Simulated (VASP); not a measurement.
# CrGe2N4 monolayer in VASP, part 2 of 4

Wanted: how CrGe2N4 monolayer relaxes, and what it costs to take an electron out.

VASP 6.6.1; PBE with D3(BJ), spin-polarised from a ferromagnetic start (one magnetic atom a cell); plane waves and PAW (N, Ge, Cr).

So far. Step 2 (Surface relaxation): The run ended after 15 ionic steps, 0.603 eV below its first step, once forces and stress met EDIFFG = -0.02.

### 3. Potential and states of the slab

A static run writes the electrostatic potential without exchange and correlation (LVHAR), which is flat in the vacuum and gives the level to count from. The dipole correction cancels the field that unlike faces would set up across the vacuum.

Input file INCAR:

```
SYSTEM = CrGe2N4
PREC = Normal
ENCUT = 520
EDIFF = 1E-06
NELM = 120
ISMEAR = -1
SIGMA = 0.05
LREAL = .FALSE.
ALGO = Fast
GGA = PE
IVDW = 12
NBANDS = 38
ISPIN = 2
MAGMOM = 0 0 0 0 0 0 3
LMAXMIX = 4
LORBIT = 11
LWAVE = .FALSE.
LCHARG = .TRUE.
IDIPOL = 3
LDIPOL = .TRUE.
DIPOL = 0.5 0.5 0.5
LVHAR = .TRUE.
LVACPOTAV = .TRUE.
LELF = .TRUE.
NEDOS = 1500
```

Input file POSCAR:

```
CrGe2N4
1.0
    2.9578816969      0.0000000000      0.0000000000
   -1.4789408485      2.5616006909      0.0000000000
    0.0000000000      0.0000000000     24.8555282501
N Ge Cr
4 2 1
Direct
    0.0000000000      0.0000000000      0.3506187778
    0.3333333333      0.6666666667      0.4549913073
    0.3333333333      0.6666666667      0.5450086927
    0.0000000000      0.0000000000      0.6493812222
    0.3333333333      0.6666666667      0.3786775377
    0.3333333333      0.6666666667      0.6213224623
    0.0000000000      0.0000000000      0.5000000000
```

Input file KPOINTS:

```
Automatic mesh
0
Gamma
12 12 1
0 0 0
```

Input file KPOINTS_OPT:

```
Line mode
14
Line-mode
Reciprocal
  0.00000000   0.00000000   0.00000000 GAMMA
  0.50000000   0.00000000   0.00000000 M

  0.50000000   0.00000000   0.00000000 M
  0.33333333   0.33333333   0.00000000 K

  0.33333333   0.33333333   0.00000000 K
  0.00000000   0.00000000   0.00000000 GAMMA
```

PAW data sets: N, Ge and Cr (PBE family, release 64).

Launch:

```bash
mpirun -np 2 vasp_std
```

Output:

```text
[banner, memory and clock lines left out]
running    2 mpi-ranks, on    1 nodes
 distrk:  each k-point on    2 cores,    1 groups
 distr:  one band on    1 cores,    2 groups

 POSCAR found type information on POSCAR N GeCr
 POSCAR found :  3 types and       7 ions
 LDA part: xc-table for (Slater+PW92), standard interpolation
 POSCAR, INCAR and KPOINTS ok, starting setup
 FFT: planning ... GRIDC
 FFT: planning ... GRID_SOFT
 FFT: planning ... GRID
 WAVECAR not read
 entering main loop
       N       E                     dE             d eps       ncg     rms          rms(c)
DAV:   1     0.278048392938E+03    0.27805E+03   -0.12620E+04  2888   0.743E+02
DAV:   2    -0.177575151731E+02   -0.29581E+03   -0.25865E+03  3240   0.198E+02
DAV:   3    -0.617506033949E+02   -0.43993E+02   -0.42470E+02  3880   0.886E+01
DAV:   4    -0.635125987007E+02   -0.17620E+01   -0.17436E+01  3544   0.224E+01
DAV:   5    -0.635643158980E+02   -0.51717E-01   -0.51688E-01  3604   0.347E+00    0.305E+01
RMM:   6    -0.742540296500E+02   -0.10690E+02   -0.68259E+01  3849   0.524E+01    0.739E+01
RMM:   7    -0.538198733928E+02    0.20434E+02   -0.70790E+00  3224   0.176E+01    0.167E+01
RMM:   8    -0.519771566974E+02    0.18427E+01   -0.33418E+00  3284   0.899E+00    0.104E+01
RMM:   9    -0.510769093691E+02    0.90025E+00   -0.42202E-01  3430   0.380E+00    0.448E+00
RMM:  10    -0.505916771735E+02    0.48523E+00   -0.46031E-01  3709   0.303E+00    0.322E+00
RMM:  11    -0.504924350113E+02    0.99242E-01   -0.13649E-01  3640   0.162E+00    0.239E+00
RMM:  12    -0.506757734082E+02   -0.18334E+00   -0.46671E-02  3734   0.944E-01    0.194E+00
RMM:  13    -0.510163878690E+02   -0.34061E+00   -0.71665E-02  3765   0.956E-01    0.119E+00
RMM:  14    -0.513427943096E+02   -0.32641E+00   -0.12623E-01  3967   0.112E+00    0.585E-01
RMM:  15    -0.514811641714E+02   -0.13837E+00   -0.40896E-02  3834   0.702E-01    0.373E-01
RMM:  16    -0.515908976392E+02   -0.10973E+00   -0.38160E-02  3948   0.569E-01    0.201E-01
RMM:  17    -0.516897489938E+02   -0.98851E-01   -0.76546E-03  3907   0.302E-01    0.130E-01
RMM:  18    -0.517299660172E+02   -0.40217E-01   -0.41269E-03  3958   0.192E-01    0.765E-02
RMM:  19    -0.517366389800E+02   -0.66730E-02   -0.18777E-03  3968   0.139E-01    0.459E-02
RMM:  20    -0.517403528404E+02   -0.37139E-02   -0.51396E-04  3923   0.720E-02    0.291E-02
RMM:  21    -0.517451491464E+02   -0.47963E-02   -0.32511E-04  3906   0.584E-02    0.245E-02
RMM:  22    -0.517479129049E+02   -0.27638E-02   -0.12324E-04  3945   0.388E-02    0.132E-02
RMM:  23    -0.517497406469E+02   -0.18277E-02   -0.61097E-05  3938   0.272E-02    0.901E-03
RMM:  24    -0.517511956077E+02   -0.14550E-02   -0.33685E-05  3858   0.205E-02    0.752E-03
RMM:  25    -0.517515940176E+02   -0.39841E-03   -0.10997E-05  3601   0.115E-02    0.384E-03
RMM:  26    -0.517519077138E+02   -0.31370E-03   -0.50780E-06  3463   0.696E-03    0.250E-03
RMM:  27    -0.517520393759E+02   -0.13166E-03   -0.13092E-06  3273   0.415E-03    0.209E-03
RMM:  28    -0.517521082528E+02   -0.68877E-04   -0.33034E-07  3114   0.276E-03    0.122E-03
RMM:  29    -0.517521464056E+02   -0.38153E-04   -0.14576E-07  2892   0.183E-03    0.110E-03
RMM:  30    -0.517521728709E+02   -0.26465E-04   -0.99167E-08  2816   0.136E-03    0.983E-04
RMM:  31    -0.517521859034E+02   -0.13033E-04   -0.70796E-08  2818   0.121E-03    0.940E-04
RMM:  32    -0.517521883861E+02   -0.24827E-05   -0.19791E-08  2423   0.853E-04    0.891E-04
RMM:  33    -0.517521893370E+02   -0.95083E-06   -0.77132E-09  2242   0.646E-04
|                                                                             |
|           W    W    AA    RRRRR   N    N  II  N    N   GGGG   !!!           |
|           W    W   A  A   R    R  NN   N  II  NN   N  G    G  !!!           |
|           W    W  A    A  R    R  N N  N  II  N N  N  G       !!!           |
|           W WW W  AAAAAA  RRRRR   N  N N  II  N  N N  G  GGG   !            |
|           WW  WW  A    A  R   R   N   NN  II  N   NN  G    G                |
|           W    W  A    A  R    R  N    N  II  N    N   GGGG   !!!           |
|                                                                             |
|     Did not find any points to average over, which means that no vacuum     |
|     field-free region was found. Please increase the size of  your cell     |
|     in the dimension of the dipole correction to obtain accurate            |
|     workfunction values.                                                    |
|                                                                             |

   1 F= -.53232150E+02 E0= -.53230638E+02  d E =-.302519E-02  mag=     0.0000
 Start KPOINTS_OPT (optional k-point list driver)
k-point batch [1-19\42]
       N       E                     dE             ncg
DAV:   1     0.368526605898E+03   -0.14917E+05     2888
DAV:   2    -0.454732446441E+04   -0.49159E+04     3392
DAV:   3    -0.522676121599E+04   -0.67944E+03     3828
DAV:   4    -0.525091260560E+04   -0.24151E+02     3608
DAV:   5    -0.525150198398E+04   -0.58938E+00     3696
DAV:   6    -0.525152168223E+04   -0.19698E-01     3728
DAV:   7    -0.525152237727E+04   -0.69505E-03     3814
DAV:   8    -0.525152240891E+04   -0.31634E-04     3594
DAV:   9    -0.525152241040E+04   -0.14970E-05     2818
DAV:  10    -0.525152241050E+04   -0.93659E-07     2206
[...]
k-point batch [39-42\42]
       N       E                     dE             ncg
DAV:   1     0.174330965146E+05   -0.12264E+03      616
DAV:   2     0.164475843085E+05   -0.98551E+03      696
DAV:   3     0.162889834470E+05   -0.15860E+03      760
DAV:   4     0.162828748895E+05   -0.61086E+01      688
DAV:   5     0.162827351130E+05   -0.13978E+00      740
DAV:   6     0.162827308013E+05   -0.43117E-02      734
DAV:   7     0.162827306368E+05   -0.16442E-03      790
DAV:   8     0.162827306290E+05   -0.78870E-05      678
DAV:   9     0.162827306286E+05   -0.38826E-06      552
```

It took 1.9 min on 2 MPI ranks of Intel Xeon 6975P-C (Granite Rapids), shared host; peak memory 0.64 GiB.

OUTCAR, selected parts (step 3):

```text
  LATTYP: Found a hexagonal cell.
 ALAT       =     2.9578816969
 C/A-ratio  =     8.4031515784

The static configuration has the point symmetry D_3h.

 Found     19 irreducible k-points:

   k-points           NKPTS =     19   k-points in BZ     NKDIM =     19   number of bands    NBANDS=     38

   dimension x,y,z NGX =    16 NGY =   16 NGZ =  140
   dimension x,y,z NGXF=    32 NGYF=   32 NGZF=  280

   ENCUT  =  520.0 eV  38.22 Ry    6.18 a.u.   5.50  5.50 46.21*2*pi/ulx,y,z

   NELECT =      34.0000    total number of electrons

 dipolmoment           0.000000      0.000000     -0.000000 electrons x Angstroem

 E-fermi :  -1.1338

 spin component 1
 k-point     1 :       0.0000    0.0000    0.0000
  band No.  band energies     occupation
    ...
     13      -3.6809      1.00000
     14      -3.3314      1.00000
     15      -3.3313      1.00000
     16      -2.6911      1.00000
     17      -1.2511      0.91256
     18       0.6280      0.00000
     19       0.6281      0.00000
     20       0.9194      0.00000
     21       0.9195      0.00000
     22       1.0931      0.00000
    ...

 k-point     2 :       0.0833    0.0000    0.0000
  band No.  band energies     occupation
    ...
     13      -3.8205      1.00000
     14      -3.5437      1.00000
     15      -3.4374      1.00000
     16      -2.5594      1.00000
     17      -1.2531      0.91573
     18       0.4440      0.00000
     19       0.5866      0.00000
     20       0.7400      0.00000
     21       0.8306      0.00000
     22       1.6377      0.00000
    ...

 k-point     3 :       0.1667   -0.0000    0.0000
  band No.  band energies     occupation
    ...
     13      -4.1219      1.00000
     14      -3.8427      1.00000
     15      -3.7072      1.00000
     16      -2.6014      1.00000
     17      -1.4933      0.99925
     18       0.2867      0.00000
     19       0.3306      0.00000
     20       0.5872      0.00000
     21       1.0112      0.00000
     22       2.3132      0.00000
    ...

 k-point     4 :       0.2500    0.0000    0.0000
  band No.  band energies     occupation
    ...
     13      -4.1839      1.00000
     14      -4.1372      1.00000
     15      -4.0361      1.00000
     16      -2.8712      1.00000
     17      -1.8707      1.00000
     18       0.1439      0.00000
     19       0.2505      0.00000
     20       0.3872      0.00000
     21       1.3208      0.00000
     22       2.6260      0.00000
    ...

 Edisp (eV)   -1.47996

  Total       0.02016     0.02016    -0.18065    -0.00000     0.00000     0.00000
  in kB       0.17147     0.17147    -1.53682    -0.00000     0.00000     0.00000
  external pressure =       -0.40 kB  Pullay stress =        0.00 kB

 POSITION                                       TOTAL-FORCE (eV/Angst)
 -----------------------------------------------------------------------------------
      0.00000      0.00000      8.71481         0.000000      0.000000      0.002717
     -0.00000      1.70773     11.30905        -0.000000     -0.000000      0.001411
     -0.00000      1.70773     13.54648        -0.000000      0.000000     -0.001411
      0.00000      0.00000     16.14071         0.000000      0.000000     -0.002717
     -0.00000      1.70773      9.41223         0.000000     -0.000000      0.016552
     -0.00000      1.70773     15.44330         0.000000     -0.000000     -0.016552
      0.00000      0.00000     12.42776         0.000000      0.000000      0.000000
 -----------------------------------------------------------------------------------
    total drift:                               -0.000002      0.000001     -0.000000

  FREE ENERGIE OF THE ION-ELECTRON SYSTEM (eV)
  ---------------------------------------------------
  free  energy   TOTEN  =       -53.2321503979 eV

  energy  without entropy=      -53.2291252120  energy(sigma->0) =      -53.23063780

 vacuum level on the upper side and lower side of the slab         4.722         4.722

 total charge
# of ion       s       p       d       tot
------------------------------------------
    1        1.264   2.512   0.000   3.776
    2        1.259   2.408   0.000   3.667
    3        1.259   2.408   0.000   3.667
    4        1.264   2.512   0.000   3.776
    5        1.030   1.371   0.325   2.726
    6        1.030   1.371   0.325   2.726
    7        0.434   0.737   4.354   5.524
--------------------------------------------------
tot          7.539  13.319   5.004  25.862

 magnetization (x)
# of ion       s       p       d       tot
------------------------------------------
    1        0.000   0.000   0.000   0.000
    2        0.000  -0.000   0.000   0.000
    3        0.000  -0.000   0.000   0.000
    4        0.000   0.000   0.000   0.000
    5       -0.000  -0.000   0.000   0.000
    6       -0.000  -0.000   0.000   0.000
    7       -0.000  -0.000   0.000   0.000
--------------------------------------------------
tot          0.000   0.000   0.000   0.000

[... 2 parts as in an earlier step ...]

[... 9 further parts left out ...]
```

With spin, VASP writes an ELF for each channel.

This step gave:

| Item | Value |
| --- | --- |
| electronic cycles | 33 |
| free energy (TOTEN) | -53.2322 eV |
| energy at zero smearing | -53.2306 eV |
| Fermi energy | -1.134 eV |
| least gap on mesh and path | 0.1728 eV |
| least direct gap on mesh and path | 0.9174 eV |
| vacuum levels | 4.722, 4.722 eV |
| ionisation potentials of the upper and lower face | 5.963, 5.963 eV |
| electron affinities of the upper and lower face | 5.790, 5.790 eV |

Both spin channels agree. Electronic bands along the path, in eV, zero at the valence-band top; v1 is the highest filled band, c1 the lowest empty one:

```
          point     v4     v3     v2     v1    c1    c2    c3    c4
              Γ  -2.09  -2.09  -1.45  -0.01  1.87  1.87  2.16  2.16
0.54 of the way  -2.87  -2.84  -1.71  -0.70  1.34  1.41  1.68  2.63
              M  -2.51  -2.37  -2.23  -0.88  0.76  0.81  2.20  3.03
0.54 of the way  -2.99  -2.33  -2.01  -0.86  0.42  1.15  2.10  2.64
              K  -3.41  -2.23  -1.76  -0.74  0.17  1.38  2.11  2.37
0.46 of the way  -2.70  -2.48  -1.82  -0.86  1.12  1.33  1.63  2.79
              Γ  -2.09  -2.09  -1.45  -0.01  1.87  1.87  2.16  2.16
```

Of the projections kept (N, Ge, Cr), the largest for each band there; the rest of the weight can lie on other orbitals:

```
point      v4      v3      v2       v1       c1       c2       c3       c4
    Γ  N 0.51  N 0.51  N 0.83  Cr 0.76  Cr 0.60  Cr 0.60  Cr 0.57  Cr 0.57
    M  N 0.82  N 0.74  N 0.67  Cr 0.90  Cr 0.92  Cr 0.93  Cr 0.66  Ge 0.66
    K  N 0.50  N 0.84  N 0.86  Cr 0.92  Cr 0.96  Cr 0.88  Cr 0.75  Cr 0.70
    Γ  N 0.51  N 0.51  N 0.83  Cr 0.76  Cr 0.60  Cr 0.60  Cr 0.57  Cr 0.57
```

The density of states has structure finer than the step of the table below, so its rows give means over 0.5 eV, whole bins alone (the curve runs from -12.0 to 8.09 eV). Peaks (eV: height): total -4.70: 5.20, -2.56: 6.79, -0.91: 5.62, 1.16: 4.95; N s -8.20: 0.295, -5.98: 0.269, 2.02: 0.234, 3.94: 0.272; N p -4.70: 2.09, -4.05: 1.77, -3.70: 1.94, -2.56: 3.20; Ge s -9.55: 1.01, -9.12: 0.950, -8.70: 0.635, 5.51: 0.682; Ge p -6.41: 0.826, -5.48: 0.442, -5.13: 0.480, -4.55: 0.712.

Means over bins of 0.071 eV. Table of density of states by energy, zero at the valence-band top; means over each step; 7 of 9 lines; values in states/eV/cell:

```
energy (eV)    total      N s      N p     Ge s     Ge p     Ge d     Cr s
      -11.0        0        0        0        0        0        0        0
      -10.5  0.00536   9.1e-5  0.00133  0.00198   3.4e-4        0   2.8e-5
      -10.0    0.612   0.0181    0.155    0.229   0.0429  0.00337  0.00353
       -9.5     1.71   0.0844    0.435    0.634    0.118   0.0131  0.00477
       -9.0     1.49    0.108    0.380    0.513    0.109   0.0190  0.00524
       -8.5     1.19    0.109    0.318    0.285   0.0990   0.0203   0.0297
       -8.0     1.47    0.146    0.403    0.280    0.125   0.0254   0.0450
       -7.5    0.457   0.0430    0.130   0.0863   0.0667   0.0128   8.3e-5
       -7.0    0.898   0.0380    0.282   0.0769    0.201   0.0168   5.7e-4
       -6.5     2.63   0.0710    0.945    0.103    0.455   0.0417  0.00801
       -6.0     3.01    0.158     1.03    0.161    0.411   0.0465   0.0720
       -5.5     2.77   0.0737     1.01   0.0677    0.359   0.0500    0.103
       -5.0     3.96   0.0957     1.47   0.0362    0.411   0.0711    0.173
       -4.5     3.85   0.0432     1.61   0.0397    0.600   0.0958   0.0759
       -4.0     3.48   0.0470     1.44   0.0307    0.400   0.0831   0.0276
       -3.5     3.80   0.0529     1.60   0.0305    0.262   0.0966   0.0144
       -3.0     6.33    0.115     2.85   0.0519    0.366    0.187   0.0172
       -2.5     6.15   0.0995     2.92   0.0253    0.212    0.147   0.0329
       -2.0     2.91   0.0597     1.47  0.00532    0.114   0.0765  0.00686
       -1.5     1.17   0.0118    0.671  0.00207   0.0575   0.0579   3.8e-6
       -1.0     2.71  0.00372    0.212  0.00944   0.0289   0.0135   0.0117
       -0.5    0.989  0.00153   0.0751  0.00441   0.0136  0.00637  0.00920
        0.0    0.550  0.00187   0.0566  0.00611  0.00748  0.00615  0.00819
        0.5     1.33   4.4e-4   0.0810  0.00129  0.00227  0.00138   0.0171
        1.0     3.35   0.0332    0.348   0.0171   0.0371   0.0203   0.0148
        1.5     4.03    0.138    0.699   0.0333   0.0659   0.0345  0.00360
        2.0     3.42    0.187    0.606   0.0580   0.0659   0.0359  0.00105
        2.5     2.02   0.0394    0.479   0.0236   0.0301   0.0479   6.9e-4
        3.0     2.29   0.0819    0.549   0.0691   0.0681   0.0727  0.00630
        3.5     1.34    0.122    0.243    0.107    0.157    0.106   0.0135
        4.0     2.32    0.192    0.522    0.168    0.264    0.158  0.00793
        4.5     2.79    0.157    0.766    0.242    0.246    0.197   0.0127
        5.0     2.03   0.0965    0.603    0.261    0.173    0.126  0.00994
        5.5     2.95   0.0790    0.907    0.483    0.202    0.162   0.0151
        6.0     2.99   0.0602    0.750    0.430    0.203    0.119   0.0153
        6.5     2.54   0.0601    0.469    0.258    0.202   0.0953   0.0193
        7.0     1.63   0.0384    0.119   0.0459    0.138   0.0453  0.00444
        7.5     2.82    0.108    0.180   0.0406    0.300   0.0892   0.0361
```

Zero at the Fermi level. Table of planar average of the electrostatic potential by height:

height (Å), planar average of the electrostatic potential (eV) and a bar from the least value:
```
        0        5.9 ##############################
        1        5.9 ##############################
        2        5.9 ##############################
        3        5.9 ##############################
        4        5.9 ##############################
        5        5.9 ##############################
        6        5.9 ##############################
        7        5.8 ##############################
        8        2.9 ##########################
        9      -16.4 
       10       -7.8 ############
       11       -3.9 #################
       12       -7.4 ############
       13       -6.8 #############
       14       -1.6 ####################
       15      -10.0 #########
       16      -15.8 #
       17        4.0 ###########################
       18        5.8 ##############################
       19        5.9 ##############################
       20        5.9 ##############################
       21        5.9 ##############################
       22        5.9 ##############################
       23        5.9 ##############################
       24        5.9 ##############################
```

Density of states in the PAW spheres, an atom over height of the layer and energy from the Fermi level.

Ten even steps from '_' (0.00 states/eV) to '@' (1.94 states/eV), each cell a mean:
```
______**______
______::______
______::______
______@@______
______##______
______________
..__......__..
--__::==::__--
--..==**==..--
--..==**==..--
::__::==::__::
....::==::....
::....::....::
::....::....::
....::--::....
......::......
..............
..............
..............
______________
______________
______________
```
Columns: height of the layer (Å) from 8.7 to 16.1 (not evenly spaced); rows upwards: energy from the Fermi level (eV) from -7.9 to 0.5.

ELF of up spins in the ca plane at fractional y = 0.667, with atoms of N and Ge within 0.2 Å of it. It is the smooth field of the valence electrons, not physical close to the nuclei.

Values, 5 rows by 16 columns, each cell a mean:
```
0.00 0.00 0.00 0.20 0.58 0.59 0.17 0.15 0.10 0.14 0.12 0.35 0.65 0.48 0.10 0.00
0.00 0.00 0.00 0.15 0.46 0.63 0.32 0.48 0.24 0.41 0.36 0.45 0.62 0.30 0.06 0.00
0.00 0.00 0.00 0.03 0.22 0.54 0.66 0.70 0.47 0.65 0.73 0.58 0.48 0.09 0.02 0.00
0.00 0.00 0.00 0.03 0.19 0.48 0.71 0.60 0.48 0.59 0.73 0.57 0.44 0.07 0.01 0.00
0.00 0.00 0.00 0.16 0.38 0.64 0.46 0.68 0.35 0.59 0.55 0.53 0.58 0.20 0.03 0.00
```
Columns run along c (16.0 Å, from fractional 0.16 to 0.80 of the cell), rows up along a (3.0 Å). Atoms in or near the plane, at fractional coordinates: N at (0.45, 0.33), N at (0.55, 0.33), Ge at (0.38, 0.33), Ge at (0.62, 0.33).

Valence density in the ca plane at fractional y = 0.667, with atoms of N and Ge within 0.2 Å of it. It is the smooth field of the valence electrons, not physical close to the nuclei.

Ten steps, logarithmic in the rise over the least value, from '0' (0.0 e/Å³) to '9' (3.5 e/Å³), each cell a mean:
```
00000000011345654333344554443334566532110000
00000000011345654333344554443334566542110000
00000000011245655444555555555444555432110000
00000000011235555556887556887655455421100000
00000000011234423568998657999764144421100000
00000000011234412568998657999764034421100000
00000000011234544557887556887655455421100000
00000000011245555444565555665444555432110000
```
Columns run along c (16.0 Å, from fractional 0.16 to 0.80 of the cell), rows up along a (3.0 Å). Atoms in or near the plane, at fractional coordinates: N at (0.45, 0.33), N at (0.55, 0.33), Ge at (0.38, 0.33), Ge at (0.62, 0.33).

(Part 2 of 4 ends here.)

[Lines on the potential files, build, host, timing and source positions are cut from VASP's logs without a mark.]

[Logs are printed without paths, hosts, clocks, repeated set-up lines and the standing remarks that a program may print on its own settings, such as how far it seeks lower states.]

[Hosts, paths, dates, database ids (printed as entryN), source tags and the programs' standing remarks are cut or masked in the printed files.]

[In band tables of VASP the shares of atoms and orbitals are scaled to a sum of 1 inside the atoms' spheres.]

[Runs that stopped without an error message from VASP are left out.]
